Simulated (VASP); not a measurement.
Level of theory: LDA (Ceperley-Alder, Perdew-Zunger), VASP's LDA PAW potentials (set 64) (plane waves; VASP).

The input files of a VASP run:

POSCAR:
```
Mg
1
    1.6050000000    -2.7799420000     0.0000000000
    1.6050000000     2.7799420000     0.0000000000
    0.0000000000     0.0000000000     5.2100000000
Mg
2
Direct
  0.3333330000   0.6666670000   0.2500000000
  0.6666670000   0.3333330000   0.7500000000
```

INCAR:
```
ENCUT = 520
ISMEAR = 1   ! Methfessel-Paxton
LCHARG = .FALSE.
LREAL = .FALSE.   ! projection in real space or not
IBRION = 2   ! conjugate gradients
ALGO = Normal   ! blocked Davidson
EDIFFG = -0.01
LWAVE = .FALSE.
SIGMA = 0.1
SYSTEM = Mg
ISIF = 3   ! ions, shape and volume
NELM = 100   ! most electronic steps
NSW = 60
LASPH = .TRUE.
PREC = Accurate
EDIFF = 1E-6
```

KPOINTS:
```
Automatic
0
Gamma
12 12 7
```

POTCAR, in this order: Mg (LDA.64 set). Program: vasp_std.

What VASP printed:

**OUTCAR**
```
 ion  position               nearest neighbor table
   1  0.333  0.667  0.250-   2 3.20   2 3.20   2 3.20   2 3.20   2 3.20   2 3.20
   2  0.667  0.333  0.750-   1 3.20   1 3.20   1 3.20   1 3.20   1 3.20   1 3.20
  LATTYP: Found a hexagonal cell.
 ALAT       =     3.2100003930
 C/A-ratio  =     1.6230527608
 Subroutine PRICEL returns:
 Original cell was already a primitive cell.
 Subroutine GETGRP returns: Found 24 space group operations
The static configuration has the point symmetry D_3d.
 The point group associated with its full space group is D_6h.
The dynamic configuration has the point symmetry D_3d.
 Subroutine INISYM returns: Found 24 space group operations
 Subroutine IBZKPT returns following result:
 Found     76 irreducible k-points:

 Following reciprocal coordinates:
            Coordinates               Weight
  0.000000  0.000000  0.000000      1.000000
  0.083333  0.000000  0.000000      6.000000
  0.166667  0.000000  0.000000      6.000000
  0.250000  0.000000  0.000000      6.000000
  0.333333  0.000000  0.000000      6.000000
  0.416667  0.000000  0.000000      6.000000
  0.500000  0.000000  0.000000      3.000000
  0.083333  0.083333  0.000000      6.000000
  0.166667  0.083333  0.000000     12.000000
  0.250000  0.083333  0.000000     12.000000
  0.333333  0.083333  0.000000     12.000000
  0.416667  0.083333  0.000000     12.000000
  0.166667  0.166667  0.000000      6.000000
  0.250000  0.166667  0.000000     12.000000
  0.333333  0.166667  0.000000     12.000000
  0.416667  0.166667  0.000000      6.000000
  0.250000  0.250000  0.000000      6.000000
  0.333333  0.250000  0.000000     12.000000
  0.333333  0.333333  0.000000      2.000000
  0.000000  0.000000  0.142857      2.000000
  0.083333  0.000000  0.142857     12.000000
  0.166667  0.000000  0.142857     12.000000
  0.250000  0.000000  0.142857     12.000000
  0.333333  0.000000  0.142857     12.000000
  0.416667  0.000000  0.142857     12.000000
  0.500000  0.000000  0.142857      6.000000
  0.083333  0.083333  0.142857     12.000000
  0.166667  0.083333  0.142857     24.000000
  0.250000  0.083333  0.142857     24.000000
  0.333333  0.083333  0.142857     24.000000
  0.416667  0.083333  0.142857     24.000000
  0.166667  0.166667  0.142857     12.000000
  0.250000  0.166667  0.142857     24.000000
  0.333333  0.166667  0.142857     24.000000
  0.416667  0.166667  0.142857     12.000000
  0.250000  0.250000  0.142857     12.000000
  0.333333  0.250000  0.142857     24.000000
  0.333333  0.333333  0.142857      4.000000
  0.000000  0.000000  0.285714      2.000000
  0.083333  0.000000  0.285714     12.000000
   k-points           NKPTS =     76   k-points in BZ     NKDIM =     76   number of bands    NBANDS=      6
   number of dos      NEDOS =    301   number of ions     NIONS =      2
   total plane-waves  NPLWV =  23040
   dimension x,y,z NGX =    24 NGY =   24 NGZ =   40
   dimension x,y,z NGXF=    48 NGYF=   48 NGZF=   80
   ions per type =               2
   PREC   = accura    normal or accurate (medium, high low for compatibility)
   ISTART =      0    job   : 0-new  1-cont  2-samecut
   ICHARG =      2    charge: 1-file 2-atom 10-const
   ISPIN  =      1    spin polarized calculation?
   LNONCOLLINEAR =      F non collinear calculations
   LSORBIT =      F    spin-orbit coupling
   INIWAV =      1    electr: 0-lowe 1-rand  2-diag
   ENCUT  =  520.0 eV  38.22 Ry    6.18 a.u.   5.97  5.97  9.69*2*pi/ulx,y,z
   NELM   =    100;   NELMIN=  2; NELMDL= -5     # of ELM steps
   EDIFF  = 0.1E-05   stopping-criterion for ELM
   LREAL  =      F    real-space projection
...
```

**OSZICAR**
```
       N       E                     dE             d eps       ncg     rms          rms(c)
DAV:   1    -0.907646591472E+00   -0.90765E+00   -0.12699E+03   918   0.464E+02
DAV:   2    -0.358455477397E+01   -0.26769E+01   -0.23864E+01  1254   0.275E+01
DAV:   3    -0.360652585829E+01   -0.21971E-01   -0.21919E-01  1296   0.306E+00
DAV:   4    -0.360657852984E+01   -0.52672E-04   -0.52672E-04  1272   0.128E-01
DAV:   5    -0.360657864530E+01   -0.11546E-06   -0.11553E-06  1278   0.528E-03    0.950E-01
DAV:   6    -0.359506028465E+01    0.11518E-01   -0.82337E-04  1158   0.233E-01    0.604E-01
DAV:   7    -0.358576595106E+01    0.92943E-02   -0.28216E-03  1008   0.423E-01    0.314E-02
DAV:   8    -0.358575827347E+01    0.76776E-05   -0.14467E-05  1440   0.291E-02    0.667E-03
DAV:   9    -0.358575710992E+01    0.11635E-05   -0.59406E-07   972   0.506E-03    0.621E-04
DAV:  10    -0.358575711112E+01   -0.11995E-08   -0.10026E-08   702   0.740E-04
   1 F= -.35857571E+01 E0= -.35856366E+01  d E =-.358576E+01
       N       E                     dE             d eps       ncg     rms          rms(c)
DAV:   1    -0.362019731911E+01   -0.34440E-01   -0.14734E-01  1194   0.248E+00    0.126E-01
DAV:   2    -0.361986933682E+01    0.32798E-03   -0.47206E-04  1098   0.177E-01    0.806E-02
DAV:   3    -0.361960286211E+01    0.26647E-03   -0.42519E-05  1152   0.422E-02    0.365E-03
DAV:   4    -0.361960208358E+01    0.77853E-06   -0.52647E-07   984   0.548E-03
   2 F= -.36196021E+01 E0= -.36195711E+01  d E =-.338450E-01
       N       E                     dE             d eps       ncg     rms          rms(c)
DAV:   1    -0.362259603033E+01   -0.29932E-02   -0.18793E-02  1164   0.898E-01    0.434E-02
DAV:   2    -0.362255409819E+01    0.41932E-04   -0.59143E-05  1116   0.631E-02    0.278E-02
DAV:   3    -0.362252093058E+01    0.33168E-04   -0.40533E-06  1134   0.135E-02    0.129E-03
DAV:   4    -0.362252079271E+01    0.13787E-06   -0.58296E-08   624   0.191E-03
   3 F= -.36225208E+01 E0= -.36225576E+01  d E =-.367637E-01
       N       E                     dE             d eps       ncg     rms          rms(c)
DAV:   1    -0.362251661920E+01    0.43114E-05   -0.10336E-04  1158   0.665E-02    0.324E-03
DAV:   2    -0.362251636719E+01    0.25201E-06   -0.32411E-07   900   0.470E-03
   4 F= -.36225164E+01 E0= -.36225562E+01  d E =-.367593E-01
       N       E                     dE             d eps       ncg     rms          rms(c)
DAV:   1    -0.362283859774E+01   -0.32198E-03   -0.11961E-03  1260   0.192E-01    0.103E-02
DAV:   2    -0.362283778193E+01    0.81581E-06   -0.64990E-06  1056   0.192E-02
   5 F= -.36228378E+01 E0= -.36229481E+01  d E =-.321415E-03
       N       E                     dE             d eps       ncg     rms          rms(c)
DAV:   1    -0.362292787329E+01   -0.89276E-04   -0.92268E-04  1248   0.171E-01    0.121E-02
DAV:   2    -0.362292623832E+01    0.16350E-05   -0.51247E-06  1026   0.167E-02    0.752E-03
DAV:   3    -0.362292495384E+01    0.12845E-05   -0.15642E-06   792   0.547E-03    0.145E-04
DAV:   4    -0.362292495775E+01   -0.39093E-08   -0.36776E-08   522   0.153E-03
   6 F= -.36229250E+01 E0= -.36230572E+01  d E =-.408591E-03
       N       E                     dE             d eps       ncg     rms          rms(c)
DAV:   1    -0.362292802769E+01   -0.30738E-05   -0.29118E-05  1248   0.301E-02    0.243E-03
DAV:   2    -0.362292795515E+01    0.72536E-07   -0.16383E-07   708   0.303E-03
   7 F= -.36229280E+01 E0= -.36230658E+01  d E =-.411588E-03
       N       E                     dE             d eps       ncg     rms          rms(c)
DAV:   1    -0.362292845221E+01   -0.42453E-06   -0.15517E-05  1260   0.225E-02    0.188E-03
DAV:   2    -0.362292840849E+01    0.43719E-07   -0.87609E-08   636   0.218E-03
   8 F= -.36229284E+01 E0= -.36230718E+01  d E =-.412041E-03
       N       E                     dE             d eps       ncg     rms          rms(c)
DAV:   1    -0.362294558277E+01   -0.17131E-04   -0.12487E-04  1146   0.733E-02    0.360E-03
DAV:   2    -0.362294528941E+01    0.29336E-06   -0.38199E-07   888   0.521E-03
   9 F= -.36229453E+01 E0= -.36230909E+01  d E =-.168809E-04
```

File OUTCAR:
```
------------------------ aborting loop because EDIFF is reached ----------------------------------------
  FORCE on cell =-STRESS in cart. coord.  units (eV):
  Direction    XX          YY          ZZ          XY          YZ          ZX
  --------------------------------------------------------------------------------------
  Total       -0.0013378     -0.0013378      0.0012769      0.0000000      0.0000000      0.0000000
  in kB       -0.0500256     -0.0500256      0.0477495      0.0000000      0.0000000      0.0000000
  external PRESSURE =      -0.0174339 kB  Pullay stress =       0.0000000 kB
  volume of cell :       42.85
      direct lattice vectors                 reciprocal lattice vectors
     1.571974012 -2.722739283  0.000000000     0.318071416 -0.183638589 -0.000000000
     1.571974012  2.722739283 -0.000000000     0.318071416  0.183638589 -0.000000000
     0.000000000 -0.000000000  5.005275091     0.000000000  0.000000000  0.199789219
 POSITION                                       TOTAL-FORCE (eV/Angst)
 -----------------------------------------------------------------------------------
      1.57197      0.90758      1.25132        -0.000000     -0.000000      0.000000
      1.57197     -0.90758      3.75396         0.000000      0.000000      0.000000
 -----------------------------------------------------------------------------------
    total drift:                                0.000001     -0.000006      0.000001
  FREE ENERGIE OF THE ION-ELECTRON SYSTEM (eV)
  ---------------------------------------------------
  free  energy   TOTEN  =        -3.6229452894 eV

  energy  without entropy=       -3.6233819943  energy(sigma->0) =       -3.62309086

 reached required accuracy - stopping structural energy minimisation
```
(Selected blocks of OUTCAR.)

CONTCAR:
```
Mg
   1.00000000000000
     1.5719740123625716   -2.7227392831213737    0.0000000000000000
     1.5719740123625716    2.7227392831213737   -0.0000000000000000
     0.0000000000000000   -0.0000000000000000    5.0052750908612680
  Mg
     2
Direct
     0.3333330000000032    0.6666669999999968    0.2500000000000000
     0.6666669999999968    0.3333330000000032    0.7500000000000000
```

**OUTCAR**
```
 val. band max:        2.7112559333   @ k =   0.1667   0.1667   0.0000

 cond. band min:       2.8390710003   @ k =   0.2500   0.0833   0.0000


 Fermi energy:         2.7316070737

 k-point     1 :       0.0000    0.0000    0.0000
  band No.  band energies     occupation
      1      -4.3839      2.00000
      2       1.1803      2.00000
      3       1.7545      2.00000
      4      13.9239      0.00000
      5      13.9239      0.00000
      6      14.0614      0.00000

 k-point     2 :       0.0833    0.0000    0.0000
  band No.  band energies     occupation
      1      -4.2428      2.00000
      2       1.3076      2.00000
      3       1.8907      2.00000
      4      11.6322      0.00000
      5      12.7126      0.00000
      6      13.5937      0.00000

 k-point     3 :       0.1667    0.0000    0.0000
  band No.  band energies     occupation
      1      -3.8208      2.00000
      2       1.6899      2.00000
      3       2.2932      2.00000
      4       9.0543      0.00000
      5      11.6655      0.00000
      6      12.3480      0.00000

 k-point     4 :       0.2500    0.0000    0.0000
  band No.  band energies     occupation
      1      -3.1220      2.00000
      2       2.3280      2.00000
      3       2.9316     -0.01599
      4       6.6739      0.00000
      5      10.8526      0.00000
      6      11.0410      0.00000

 k-point     5 :       0.3333    0.0000    0.0000
  band No.  band energies     occupation
      1      -2.1527      2.00000
      2       3.2226     -0.00000
      3       3.5133     -0.00000
      4       4.8158      0.00000
      5       9.4118      0.00000
      6       9.6114      0.00000

 k-point     6 :       0.4167    0.0000    0.0000
  band No.  band energies     occupation
      1      -0.9226      2.00000
      2       2.2315      2.00000
      3       4.3730     -0.00000
      4       5.2775      0.00000
      5       7.4836      0.00000
      6       8.0840      0.00000
...
```

Mg is a metal: the "val. band max" and "cond. band min" lines only give the mesh levels next to the Fermi energy, not a band gap.

Energy and stress use the plane-wave basis of the starting cell. Only one k-mesh and smearing width were used, and the c/a ratio of an hcp metal is sensitive to both, so the relaxed c/a isn't a converged LDA value.

The compound is Mg in the hcp structure. This run relaxes it. Symmetry was kept, so distortions that lower it aren't found.
